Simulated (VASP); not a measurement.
Level of theory: PBE GGA, VASP's PBE PAW potentials (set 64) (plane waves; VASP).

VASP input:

File POSCAR:
```
NiAl(110) slab
50.5107250
  0.0573010388   0.0000000000   0.0000000000
  0.0000000000   0.0810359024   0.0000000000
  0.0000000000   0.0000000000   0.5000000021
Al Ni
5 5
Cart
  0.0286505194   0.0000000000   0.1675971182
  0.0286505194   0.0405179512   0.2091673948
  0.0286505194   0.0810359024   0.2500000011
  0.0286505194   0.0405179512   0.2908326073
  0.0286505194   0.0000000000   0.3324028840
  0.0000000000   0.0405179512   0.1708030345
  0.0000000000   0.0810359024   0.2101114371
  0.0000000000   0.0405179512   0.2500000011
  0.0000000000   0.0000000000   0.2898885651
  0.0000000000   0.0405179512   0.3291969676
```

### INCAR
```
LWAVE = F
NELM = 100   # most electronic steps
ENCUT = 400   # plane-wave cut-off (eV)
LMAXMIX = 4   # l cut-off of mixed one-centre charges
GGA = PE   # PBE
LORBIT = 11   # lm-projected
ISMEAR = 1
LREAL = F   # projection in real space or not
LVHAR = T
IDIPOL = 3
ALGO = Normal   # blocked Davidson
SYSTEM = NiAl(110) slab
EDIFF = 1E-6
PREC = Normal
LASPH = T   # aspherical one-centre terms
SIGMA = 0.1
LCHARG = F
LDIPOL = T
DIPOL = 0.5 0.5 0.5
NELMIN = 4
```

File KPOINTS:
```
Automatic mesh
0
Gamma
10 7 1
0 0 0
```

POTCAR, in this order: Al Ni (PBE.64 set). Program: vasp_std. Read from the step before: WAVECAR.

What VASP printed:

### OSZICAR
```
       N       E                     dE             d eps       ncg     rms          rms(c)
DAV:   1    -0.503548275245E+02   -0.50355E+02   -0.26942E-05  2378   0.137E-01    0.272E-02
DAV:   2    -0.503549163999E+02   -0.88875E-04   -0.41632E-04  2806   0.549E-01    0.102E-01
DAV:   3    -0.503548193017E+02    0.97098E-04   -0.27148E-04  2998   0.455E-01    0.143E-02
DAV:   4    -0.503548204329E+02   -0.11312E-05   -0.17973E-05  2737   0.685E-02    0.431E-03
DAV:   5    -0.503548203769E+02    0.55992E-07   -0.14054E-06  1083   0.217E-02
   1 F= -.50354820E+02 E0= -.50354207E+02  d E =-.184089E-02
```

OUTCAR:
```
------------------------ aborting loop because EDIFF is reached ----------------------------------------
  FORCE on cell =-STRESS in cart. coord.  units (eV):
  Direction    XX          YY          ZZ          XY          YZ          ZX
  --------------------------------------------------------------------------------------
  Total       -4.7886611     -4.4373007     -0.3795560      0.0000000      0.0000000      0.0000000
  in kB      -25.6427093    -23.7612157     -2.0324773      0.0000000      0.0000000      0.0000000
  external PRESSURE =     -17.1454674 kB  Pullay stress =       0.0000000 kB
  volume of cell :      299.20
      direct lattice vectors                 reciprocal lattice vectors
     2.894317015  0.000000000  0.000000000     0.345504654  0.000000000  0.000000000
     0.000000000  4.093182181  0.000000000     0.000000000  0.244308696  0.000000000
     0.000000000  0.000000000 25.255362608     0.000000000  0.000000000  0.039595551
 POSITION                                       TOTAL-FORCE (eV/Angst)
 -----------------------------------------------------------------------------------
      1.44716      0.00000      8.46545        -0.000000      0.000000      0.017387
      1.44716      2.04659     10.56520         0.000000     -0.000000      0.024546
      1.44716      0.00000     12.62768         0.000000      0.000000      0.000000
      1.44716      2.04659     14.69017         0.000000     -0.000000     -0.024546
      1.44716      0.00000     16.78991         0.000000      0.000000     -0.017387
      0.00000      2.04659      8.62739         0.000000      0.000000     -0.007247
      0.00000      0.00000     10.61288        -0.000000      0.000000      0.002251
      0.00000      2.04659     12.62768         0.000000      0.000000      0.000000
      0.00000      0.00000     14.64248         0.000000      0.000000     -0.002251
      0.00000      2.04659     16.62798         0.000000      0.000000      0.007247
 -----------------------------------------------------------------------------------
    total drift:                                0.000000     -0.000000      0.000000
  FREE ENERGIE OF THE ION-ELECTRON SYSTEM (eV)
  ---------------------------------------------------
  free  energy   TOTEN  =       -50.3548203769 eV

  energy  without entropy=      -50.3529794862  energy(sigma->0) =      -50.35420675

 total charge

# of ion       s       p       d       tot
------------------------------------------
    1        0.415   0.352   0.000   0.766
    2        0.389   0.410   0.000   0.799
    3        0.387   0.411   0.000   0.798
    4        0.389   0.410   0.000   0.799
    5        0.415   0.352   0.000   0.766
    6        0.462   0.420   8.426   9.307
    7        0.472   0.490   8.455   9.417
    8        0.465   0.496   8.465   9.426
    9        0.472   0.490   8.455   9.417
   10        0.462   0.420   8.426   9.307
--------------------------------------------------
tot          4.327   4.249  42.228  50.804
```
(Selected blocks of OUTCAR.)

**OUTCAR**
```
 val. band max:        1.1342012967   @ k =   0.4000   0.0000   0.0000

 cond. band min:       1.1864594011   @ k =   0.5000   0.2857   0.0000


 Fermi energy:         1.1704477853

 k-point     1 :       0.0000    0.0000    0.0000
  band No.  band energies     occupation
      1      -9.4747      2.00000
      2      -8.4742      2.00000
      3      -7.0764      2.00000
      4      -5.3922      2.00000
      5      -4.1707      2.00000
      6      -2.3321      2.00000
      7      -2.3079      2.00000
      8      -1.9390      2.00000
      9      -1.9184      2.00000
     10      -1.8355      2.00000
     11      -1.6551      2.00000
     12      -1.5872      2.00000
     13      -1.5867      2.00000
     14      -1.5433      2.00000
     15      -0.8904      2.00000
     16      -0.8525      2.00000
     17      -0.7738      2.00000
     18      -0.7719      2.00000
     19      -0.6279      2.00000
     20      -0.5954      2.00000
     21      -0.5784      2.00000
     22      -0.4990      2.00000
     23      -0.4265      2.00000
     24      -0.4213      2.00000
     25      -0.1955      2.00000
     26      -0.1862      2.00000
     27      -0.1696      2.00000
     28      -0.1424      2.00000
     29      -0.0366      2.00000
     30      -0.0199      2.00000
     31      -0.0152      2.00000
     32       0.0919      2.00000
     33       1.0113      2.04690
     34       2.2756     -0.00000
     35       3.1941      0.00000
     36       3.6571      0.00000
     37       3.9037      0.00000
     38       4.1949      0.00000
     39       4.4048      0.00000

 k-point     2 :       0.1000    0.0000    0.0000
  band No.  band energies     occupation
      1      -9.2940      2.00000
      2      -8.2980      2.00000
      3      -6.9088      2.00000
      4      -5.2425      2.00000
      5      -4.0575      2.00000
      6      -2.2304      2.00000
      7      -2.1927      2.00000
      8      -1.9069      2.00000
      9      -1.9069      2.00000
...
```

The cell is a thin slab with vacuum, built from NiAl (CsCl type): (110) face. The run is not spin-polarised, so no magnetic state was tried.
